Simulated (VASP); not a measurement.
Level of theory: PBE GGA, VASP's PBE PAW potentials (set 64) (plane waves; VASP 6.6.1).

A VASP calculation is set up with these files.

File KPOINTS:
```
Automatic mesh
0
Gamma
2 3 3
0 0 0
```

**INCAR**
```
ENCUT=300
LREAL=.False.
LCHARG=.False.
SYSTEM=GeSe
NELM=100
SIGMA=0.05
LMAXMIX=4   ! l cut-off of mixed one-centre charges
GGA=PE   ! PBE
EDIFF=1E-6   ! SCF stop (eV)
ISMEAR=0   ! Gaussian
LWAVE=.False.
PREC=Accurate
ISIF=2
ALGO=Normal   ! blocked Davidson
LASPH=.True.   ! aspherical one-centre terms
```

POSCAR:
```
GeSe
10.7464240
  1.0000000000   0.0000000000   0.0000000000
  0.0000000000   0.3558225508   0.0000000000
  0.0000000000   0.0000000000   0.4066543438
Ge Se
4 4
Cartesian
  0.1246970000   0.0835649261   0.0444749723
  0.8814170000   0.2685510213   0.3606808503
  0.3722170000   0.2705293946   0.2482470240
  0.6193760000   0.0908849076   0.1570015157
  0.8520200000   0.0891541867   0.2060672089
  0.1477720000   0.2607538817   0.2036232163
  0.6511430000   0.2697490758  -0.0003895749
  0.3513580000   0.0901028096   0.0002582255
```

POTCAR, in this order: Ge_d Se (PBE.64 set). Program: vasp_std.

The run wrote:

OSZICAR:
```
       N       E                     dE             d eps       ncg     rms          rms(c)
DAV:   1     0.745751651017E+03    0.74575E+03   -0.27738E+04  1208   0.262E+03
DAV:   2     0.101989830842E+03   -0.64376E+03   -0.62117E+03   960   0.759E+02
DAV:   3    -0.259572618710E+02   -0.12795E+03   -0.12292E+03  1168   0.186E+02
DAV:   4    -0.336647001032E+02   -0.77074E+01   -0.76383E+01  1128   0.529E+01
DAV:   5    -0.338712913203E+02   -0.20659E+00   -0.20650E+00  1136   0.877E+00    0.722E+00
DAV:   6    -0.335361342129E+02    0.33516E+00   -0.64075E-01  1384   0.477E+00    0.453E+00
DAV:   7    -0.335207294160E+02    0.15405E-01   -0.32546E-01  1224   0.271E+00    0.106E+00
DAV:   8    -0.335169058353E+02    0.38236E-02   -0.37230E-02  1256   0.200E+00    0.222E-01
DAV:   9    -0.335174509714E+02   -0.54514E-03   -0.55141E-03  1080   0.574E-01    0.754E-02
DAV:  10    -0.335175104290E+02   -0.59458E-04   -0.50327E-04  1256   0.225E-01    0.360E-02
DAV:  11    -0.335175424487E+02   -0.32020E-04   -0.91246E-05  1128   0.712E-02    0.107E-02
DAV:  12    -0.335175442617E+02   -0.18130E-05   -0.98279E-06  1040   0.361E-02    0.450E-03
DAV:  13    -0.335175445545E+02   -0.29286E-06   -0.25223E-06   816   0.991E-03
   1 F= -.33517545E+02 E0= -.33517545E+02  d E =-.101199E-16
```

File OUTCAR:
```
------------------------ aborting loop because EDIFF is reached ----------------------------------------
  FORCE on cell =-STRESS in cart. coord.  units (eV):
  Direction    XX          YY          ZZ          XY          YZ          ZX
  --------------------------------------------------------------------------------------
  Total        6.1684806      5.4409585      2.1791032     -0.1684517      0.2051342     -0.0617035
  in kB       55.0348754     48.5439594     19.4418497     -1.5029180      1.8301970     -0.5505152
  external PRESSURE =      41.0068948 kB  Pullay stress =       0.0000000 kB
  volume of cell :      179.58
      direct lattice vectors                 reciprocal lattice vectors
    10.746424000  0.000000000  0.000000000     0.093054210  0.000000000  0.000000000
     0.000000000  3.823820000  0.000000000     0.000000000  0.261518586  0.000000000
     0.000000000  0.000000000  4.370080000     0.000000000  0.000000000  0.228828763
  FREE ENERGIE OF THE ION-ELECTRON SYSTEM (eV)
  ---------------------------------------------------
  free  energy   TOTEN  =       -33.5175445545 eV

  energy  without entropy=      -33.5175445545  energy(sigma->0) =      -33.51754455
```
(Selected blocks of OUTCAR.)

**OUTCAR**
```
 val. band max:        4.6172520771   @ k =   0.0000   0.0000   0.3333

 cond. band min:       5.3365439182   @ k =   0.0000   0.0000   0.0000


 Fermi energy:         4.9060716879

 k-point     1 :       0.0000    0.0000    0.0000
  band No.  band energies     occupation
      1     -20.0256      2.00000
      2     -20.0242      2.00000
      3     -19.9987      2.00000
      4     -19.9950      2.00000
      5     -19.9922      2.00000
      6     -19.9799      2.00000
      7     -19.9722      2.00000
      8     -19.9648      2.00000
      9     -19.9499      2.00000
     10     -19.9479      2.00000
     11     -19.9476      2.00000
     12     -19.9376      2.00000
     13     -19.9246      2.00000
     14     -19.9110      2.00000
     15     -19.9107      2.00000
     16     -19.9066      2.00000
     17     -19.9008      2.00000
     18     -19.8848      2.00000
     19     -19.8662      2.00000
     20     -19.8587      2.00000
     21     -10.1810      2.00000
     22      -9.7481      2.00000
     23      -8.5877      2.00000
     24      -7.9662      2.00000
     25      -3.7049      2.00000
     26      -3.0209      2.00000
     27      -1.2801      2.00000
     28      -0.9600      2.00000
     29      -0.6339      2.00000
     30       0.5564      2.00000
     31       0.9181      2.00000
     32       1.0130      2.00000
     33       1.0605      2.00000
     34       1.5328      2.00000
     35       2.5109      2.00000
     36       2.7507      2.00000
     37       3.2096      2.00000
     38       3.5732      2.00000
     39       3.8198      2.00000
     40       4.5104      2.00000
     41       5.3365      0.00000
     42       7.1737      0.00000
     43       7.2145      0.00000
     44       7.3126      0.00000
     45       7.6168      0.00000
     46       8.0216      0.00000
     47       8.0960      0.00000
     48       8.8114      0.00000

 k-point     2 :       0.5000    0.0000    0.0000
  band No.  band energies     occupation
...
```

At this cut-off the stress carries a Pulay error, which pulls relaxed volumes low.

The structure comes from a measured GeSe entry (Pnma) of the Crystallography Open Database, whose conditions weren't checked. The cell was not relaxed at this level, atoms are displaced from their ideal sites. The k-mesh is coarse (spacing up to 0.55 per Å, 2π included), so the numbers may not be converged in it.
